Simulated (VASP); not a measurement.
# CoGe (F-43m) in VASP: notebook

Runs on CoGe. Level: PBEsol. Tasks: single point, relaxation of cell and atoms.

Everything below comes from runs of VASP 6.6.1. Logs are shortened: lines on timing, memory, paths and dates and some standing lists are left out, and cuts for length are marked.

### 1 The cell of the first run

Symmetry: F-43m, No. 216, cubic system. The conventional cell has a = 5.188 Å, b = 5.188 Å, c = 5.188 Å, α = 90.00°, β = 90.00°, γ = 90.00°. Within 3.0 Å of Co (site symmetry -43m) lie 4 Ge at 2.25 Å. Ge (site symmetry -43m) has 4 Co at 2.25 Å within 3.0 Å.

### 2 Single point, PBEsol

The input, INCAR:

```
SYSTEM = CoGe
ALGO     = Normal         ! electronic algorithm
EDIFF    = 1E-6           ! SCF threshold, eV
ENCUT    = 520            ! plane-wave cutoff, eV
GGA      = PS             ! functional
ISIF     = 2              ! what is computed and relaxed
ISMEAR   = 0              ! smearing method
LASPH    = .True.         ! aspherical terms in the spheres
LCHARG   = .False.        ! write CHGCAR
LREAL    = .False.        ! projectors in reciprocal space
LWAVE    = .False.        ! write WAVECAR
NBANDS   = 18             ! bands
NELM     = 100            ! most SCF steps
PREC     = Accurate       ! precision mode
SIGMA    = 0.1            ! smearing width, eV
```

The input, KPOINTS:

```
k-points
0
Gamma
  14 14 14
  0 0 0
```

The input, POSCAR:

```
CoGe
1.0
    0.0000000000      2.5940296404      2.5940296404
    2.5940296404      0.0000000000      2.5940296404
    2.5940296404      2.5940296404      0.0000000000
Co Ge
1 1
Direct
    0.0000000000      0.0000000000      0.0000000000
    0.2500000000      0.2500000000      0.2500000000
```

Potentials or basis: VASP PAW PBE potentials, release 64 (Co, Ge_d).

Launch:

```
cat potpaw_PBE.64/Co/POTCAR potpaw_PBE.64/Ge_d/POTCAR > POTCAR
mpirun -np 1 vasp_std > vasp.out
```

OUTCAR:

```text
SYSTEM = CoGe
   EDIFF = 1E-6
   ENCUT = 520
   GGA = PS
   ISIF = 2
   ISMEAR = 0
   LASPH = .True.
   LREAL = .False.
   NELM = 100
   PREC = Accurate

 ion  position               nearest neighbor table
   1  0.000  0.000  0.000-   2 2.25   2 2.25   2 2.25   2 2.25
   2  0.250  0.250  0.250-   1 2.25   1 2.25   1 2.25   1 2.25

  LATTYP: Found a face centered cubic cell.
 ALAT       =     5.1880592808

  Lattice vectors:

 A1 = (   0.0000000000,   2.5940296404,   2.5940296404)
 A2 = (   2.5940296404,   0.0000000000,   2.5940296404)
 A3 = (   2.5940296404,   2.5940296404,   0.0000000000)

Analysis of symmetry for initial positions (statically):
=====================================================================
 Subroutine PRICEL returns:
 Original cell was already a primitive cell.

 Routine SETGRP: Setting up the symmetry group for a
 face centered cubic supercell.

 Subroutine GETGRP returns: Found 24 space group operations
 (whereof 24 operations were pure point group operations)
 out of a pool of 48 trial point group operations.

The static configuration has the point symmetry T_d .

Analysis of symmetry for dynamics (positions and initial velocities):
=====================================================================
 Subroutine PRICEL returns:
 Original cell was already a primitive cell.

 Routine SETGRP: Setting up the symmetry group for a
 face centered cubic supercell.

 Subroutine GETGRP returns: Found 24 space group operations
 (whereof 24 operations were pure point group operations)
 out of a pool of 48 trial point group operations.

The dynamic configuration has the point symmetry T_d .

 Subroutine INISYM returns: Found 24 space group operations
 (whereof 24 operations are pure point group operations),
 and found     1 'primitive' translations

----------------------------------------------------------------------------------------

                                     Primitive cell

  volume of cell :      34.9104

  direct lattice vectors                    reciprocal lattice vectors
     0.000000000  2.594029640  2.594029640    -0.192750303  0.192750303  0.192750303
     2.594029640  0.000000000  2.594029640     0.192750303 -0.192750303  0.192750303
     2.594029640  2.594029640  0.000000000     0.192750303  0.192750303 -0.192750303

  length of vectors
     3.668511899  3.668511899  3.668511899     0.333853319  0.333853319  0.333853319

  position of ions in fractional coordinates (direct lattice)
     0.000000000  0.000000000  0.000000000
     0.250000000  0.250000000  0.250000000

  ion indices of the primitive-cell ions
   primitive index   ion index
                 1           1
                 2           2

----------------------------------------------------------------------------------------

 KPOINTS: k-points

Automatic generation of k-mesh.
 Grid dimensions read from file:
 generate k-points for:   14   14   14

 Generating k-lattice:

  Cartesian coordinates                     Fractional coordinates (reciprocal lattice)
    -0.013767879  0.013767879  0.013767879     0.071428571  0.000000000  0.000000000
     0.013767879 -0.013767879  0.013767879     0.000000000  0.071428571  0.000000000
     0.013767879  0.013767879 -0.013767879     0.000000000  0.000000000  0.071428571

  Length of vectors
     0.023846666  0.023846666  0.023846666

  Shift w.r.t. Gamma in fractional coordinates (k-lattice)
     0.000000000  0.000000000  0.000000000

 Subroutine IBZKPT returns following result:
 ===========================================

 Found    104 irreducible k-points:

 Following reciprocal coordinates:
            Coordinates               Weight
  0.000000  0.000000  0.000000      1.000000
  0.071429  0.000000  0.000000      8.000000
  0.142857  0.000000  0.000000      8.000000
  0.214286  0.000000  0.000000      8.000000
  0.285714  0.000000  0.000000      8.000000
  0.357143  0.000000  0.000000      8.000000
[... 16 lines left out ...]
  0.214286  0.142857  0.000000     24.000000
  0.285714  0.142857  0.000000     24.000000
 [... further k-points ...]
   k-points           NKPTS =    104   k-points in BZ     NKDIM =    104   number of bands    NBANDS=     18
   number of dos      NEDOS =    301   number of ions     NIONS =      2
   total plane-waves  NPLWV =  21952
   dimension x,y,z NGX =    28 NGY =   28 NGZ =   28
   dimension x,y,z NGXF=    56 NGYF=   56 NGZF=   56
   ions per type =               1   1
   NGX,Y,Z   is equivalent  to a cutoff of  12.69, 12.69, 12.69 a.u.
   NGXF,Y,Z  is equivalent  to a cutoff of  25.38, 25.38, 25.38 a.u.
 SYSTEM =  CoGe
   PREC   = accura    normal or accurate (medium, high low for compatibility)
   ISTART =      0    job   : 0-new  1-cont  2-samecut
   ICHARG =      2    charge: 1-file 2-atom 10-const
   ISPIN  =      1    spin polarized calculation?
   LNONCOLLINEAR =      F non collinear calculations
   LSORBIT =      F    spin-orbit coupling
   LASPH  =      T    aspherical Exc in radial PAW
   ENCUT  =  520.0 eV  38.22 Ry    6.18 a.u.   6.82  6.82  6.82*2*pi/ulx,y,z
   NELM   =    100;   NELMIN=  2; NELMDL= -5     # of ELM steps
   EDIFF  = 0.1E-05   stopping-criterion for ELM
   LREAL  =      F    real-space projection
   EDIFFG = 0.1E-04   stopping-criterion for IOM
   NSW    =      0    number of steps for IOM
   IBRION =     -1    ionic relax: 0-MD 1-quasi-New 2-CG
   NFREE  =      0    steps in history (QN), initial steepest desc. (CG)
   ISIF   =      2    stress and relaxation
   ISYM   =      2    0-nonsym 1-usesym 2-fastsym
   POTIM  = 0.5000    time-step for ionic-motion
   TEBEG  =    0.0;   TEEND  =   0.0 temperature during run
   PSTRESS=    0.0 pullay stress
   NELECT =      23.0000    total number of electrons
   NUPDOWN=      -1.0000    fix difference up-down
   EMIN   =  10.00;   EMAX   =-10.00  energy-range for DOS
   EFERMI =   0.00;   METHOD = LEGACY
   ISMEAR =     0;   SIGMA  =   0.10  broadening in eV -4-tet -1-fermi 0-gaus
   EFERMI_NEDOS =   21; number of points for ismear=-14 and -15
   IALGO  =     38    algorithm
   IMIX   =      4    mixing-type and parameters
     AMIX     =   0.40;   BMIX     =  1.00
     AMIX_MAG =   1.60;   BMIX_MAG =  1.00
  volume/ion in A,a.u.               =      17.46       117.79
  Fermi-wavevector in a.u.,A,eV,Ry     =   1.424511  2.691936 27.609377  2.029232
  Thomas-Fermi vector in A             =   2.544994
   LORBIT       =      0    0 simple, 1 ext, 2 COOP (PROOUT), +10 PAW based schemes
   GGA     = PS    functional components
   LHFCALC =     F    Hartree Fock is set to
   AEXX    =    0.0000 exact exchange contribution
   IVDW    =     0    specifies the selected vdW correction
   LEPSILON=     F    determine dielectric tensor
   LRPA    =     F    only Hartree local field effects (RPA)
 non-spin polarized calculation
 Gauss-broadening in eV      SIGMA  =   0.10
  energy-cutoff  :      520.00
  volume of cell :       34.91
 maximum number of plane-waves:       960
   NGX = 13   NGY = 13   NGZ = 13

 number of electron      23.0000001 magnetization

 Free energy of the ion-electron system (eV)
  ---------------------------------------------------
  ext. energy  EPLUGINS =         0.00000000
  ---------------------------------------------------
  free energy    TOTEN  =       -11.64690689 eV

  energy without entropy =      -11.64155997  energy(sigma->0) =      -11.64423343

 E-fermi :   5.3170     XC(G=0): -11.0997

 val. band max:        5.2976822588   @ k =  -0.3571   0.0714   0.0000
 cond. band min:       5.3430061379   @ k =   0.5000   0.4286   0.0714
 fundamental gap:      0.0453238790
 Fermi energy:         5.3169705941

 k-point     1 :       0.0000    0.0000    0.0000
  band No.  band energies     occupation
      1     -18.4260      2.00000
      2     -18.4260      2.00000
      3     -18.4260      2.00000
      4     -18.3934      2.00000
      5     -18.3934      2.00000
      6      -5.2119      2.00000
[... 10 lines left out ...]
     17      14.0271      0.00000
     18      14.0271      0.00000

 k-point     2 :       0.0714    0.0000    0.0000
  band No.  band energies     occupation
      1     -18.4261      2.00000
      2     -18.4257      2.00000
      3     -18.4257      2.00000
      4     -18.3933      2.00000
      5     -18.3933      2.00000
      6      -5.1383      2.00000
[... 10 lines left out ...]
     17      14.2715      0.00000
     18      14.5207      0.00000

 k-point     3 :       0.1429    0.0000    0.0000
  band No.  band energies     occupation
      1     -18.4263      2.00000
      2     -18.4249      2.00000
      3     -18.4249      2.00000
      4     -18.3929      2.00000
      5     -18.3929      2.00000
      6      -4.9210      2.00000
[... 10 lines left out ...]
     17      14.7699      0.00000
     18      15.4729      0.00000

 k-point     4 :       0.2143    0.0000    0.0000
  band No.  band energies     occupation
      1     -18.4267      2.00000
      2     -18.4238      2.00000
      3     -18.4238      2.00000
      4     -18.3924      2.00000
      5     -18.3924      2.00000
      6      -4.5727      2.00000
[... 10 lines left out ...]
     17      15.1195      0.00000
     18      16.2229      0.00000

 k-point     5 :       0.2857    0.0000    0.0000
  band No.  band energies     occupation
      1     -18.4272      2.00000
      2     -18.4227      2.00000
      3     -18.4227      2.00000
      4     -18.3917      2.00000
      5     -18.3917      2.00000
      6      -4.1205      2.00000
[... 10 lines left out ...]
     17      15.1090      0.00000
     18      16.5070      0.00000

 k-point     6 :       0.3571    0.0000    0.0000
  band No.  band energies     occupation
      1     -18.4276      2.00000
      2     -18.4217      2.00000
      3     -18.4217      2.00000
      4     -18.3910      2.00000
      5     -18.3910      2.00000
      6      -3.6205      2.00000
[... 307 lines left out ...]
 k-point    21 :      -0.0714    0.0714    0.0000
  band No.  band energies     occupation
      1     -18.4264      2.00000
      2     -18.4255      2.00000
      3     -18.4248      2.00000
      4     -18.3935      2.00000
      5     -18.3928      2.00000
      6      -5.0167      2.00000
[... 10 lines left out ...]
     17      14.5390      0.00000
     18      15.2918      0.00000

 k-point    22 :       0.1429    0.1429    0.0000
  band No.  band energies     occupation
      1     -18.4283      2.00000
      2     -18.4236      2.00000
      3     -18.4236      2.00000
      4     -18.3944      2.00000
      5     -18.3914      2.00000
      6      -4.8235      2.00000
[... 10 lines left out ...]
     17      16.0006      0.00000
     18      16.0006      0.00000

 k-point    23 :       0.2143    0.1429    0.0000
  band No.  band energies     occupation
      1     -18.4291      2.00000
      2     -18.4225      2.00000
      3     -18.4223      2.00000
      4     -18.3947      2.00000
      5     -18.3904      2.00000
      6      -4.5656      2.00000
[... 10 lines left out ...]
     17      16.0623      0.00000
     18      16.5963      0.00000

 k-point    24 :       0.2857    0.1429    0.0000
  band No.  band energies     occupation
      1     -18.4294      2.00000
      2     -18.4217      2.00000
      3     -18.4211      2.00000
      4     -18.3945      2.00000
      5     -18.3895      2.00000
      6      -4.1878      2.00000
[... 10 lines left out ...]
     17      15.8081      0.00000
     18      16.7876      0.00000

 [... further k-points ...]
[... 5 lines left out ...]
  --------------------------------------------------------------------------------------
  -------------------------------------------------------------------------------------
  Total        0.0176026      0.0176026      0.0176026     -0.0000000      0.0000000     -0.0000000
  in kB        0.8078513      0.8078513      0.8078513     -0.0000000      0.0000000     -0.0000000
  external PRESSURE =       0.8078513 kB  Pullay stress =       0.0000000 kB

 VOLUME and BASIS-vectors are now :
 -----------------------------------------------------------------------------
  energy-cutoff  :      520.00
  volume of cell :       34.91
      direct lattice vectors                 reciprocal lattice vectors
     0.000000000  2.594029640  2.594029640    -0.192750303  0.192750303  0.192750303
     2.594029640  0.000000000  2.594029640     0.192750303 -0.192750303  0.192750303
     2.594029640  2.594029640  0.000000000     0.192750303  0.192750303 -0.192750303

 POSITION                                       TOTAL-FORCE (eV/Angst)
 -----------------------------------------------------------------------------------
      0.00000      0.00000      0.00000         0.000000     -0.000000      0.000000
      1.29701      1.29701      1.29701        -0.000000      0.000000     -0.000000
 -----------------------------------------------------------------------------------
    total drift:                                0.000001      0.000001      0.000001

  FREE ENERGIE OF THE ION-ELECTRON SYSTEM (eV)
  ---------------------------------------------------
  free  energy   TOTEN  =       -11.6469068949 eV

  energy  without entropy=      -11.6415599686  energy(sigma->0) =      -11.64423343
```

It took 33 s on 1 thread of AMD EPYC 9R45 (Zen 5), shared host; peak memory 0.18 GiB.

What came out:

```
Free energy            : -11.6469 eV
Pressure               : 0.1 GPa
Band gap on the k mesh : zero (an odd number of electrons rules out a gap without spin polarisation)
```

Levels at points of the mesh, in eV from the Fermi level:
| k point | band 8 | band 9 | band 10 | band 11 | band 12 | band 13 | band 14 | band 15 |
| --- | --- | --- | --- | --- | --- | --- | --- | --- |
| (0.00, 0.00, 0.00) | -2.20 | -2.20 | -0.86 | -0.86 | 6.24 | 6.24 | 6.24 | 7.68 |
| (0.50, 0.00, 0.00) | -1.98 | -1.98 | -0.75 | -0.75 | -0.50 | 3.94 | 3.94 | 7.48 |
| (0.50, 0.50, 0.00) | -1.27 | -1.27 | -1.25 | -0.64 | -0.15 | 0.92 | 0.92 | 5.85 |

Caveat: the PAW data sets were made with another functional, which shifts forces and pressure a little; the run has no spin polarisation. Spin polarisation is off, so any magnetic state and its effect on volume and gap are missing.

(Continued in part 2 of 2.)

The gap in the log of VASP goes by the Fermi energy; the results here count the filled bands.